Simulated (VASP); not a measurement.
Here is the system:

```
CELL_PARAMETERS angstrom
      3.05835    -1.76668    -0.12352
      3.05835     1.76668    -0.12352
      2.15589     0.00000     2.80036
ATOMIC_POSITIONS crystal
  As 0.25000 0.25000 0.25000
  As 0.75000 0.75000 0.75000
```

All values below come from LDA (Ceperley-Alder, Perdew-Zunger), VASP's LDA PAW potentials (set 64) (plane waves; VASP). Settings: 500 eV cut-off, 13×13×13 Γ-centred mesh, first-order Methfessel-Paxton smearing of 0.10 eV, potentials As.

Energy and stress use the plane-wave basis of the starting cell.

Task: The ions, cell shape and volume at an external pressure of 45.0 GPa are relaxed. What does this cell relax into?

Result: 
```
CELL_PARAMETERS angstrom
      2.99721    -1.73139    -0.12107
      2.99721     1.73139    -0.12107
      2.11277     0.00000     2.74441
ATOMIC_POSITIONS crystal
  As 0.25000 0.25000 0.25000
  As 0.75000 0.75000 0.75000
```
Space group Pm-3m (221), at a tolerance of 0.03 Å.

Task: How do energy and volume change from the first to the last step?

Result: The energy (σ→0) changes by +212.1 meV/atom and the volume by -5.9 %, in 4 ionic steps.

| step | E(σ→0) (eV) | max force (eV/Å) | pressure (GPa) | volume (Å³) |
|---|---|---|---|---|
| 1 | -10.0830 | 0.000 | 30.00 | 31.20 |
| 2 | -7.7740 | 0.000 | 101.80 | 25.06 |
| 3 | -9.6835 | 0.000 | 44.05 | 29.46 |
| 4 | -9.6588 | 0.000 | 44.89 | 29.37 |

The solid is arsenic, described in the two-atom cell of its A7 structure. With the atoms at 0.25 and 0.75 the starting cell is already simple cubic, and it stays so. This run relaxes it under an external pressure of 45 GPa. Symmetry was kept, so distortions that lower it aren't found.
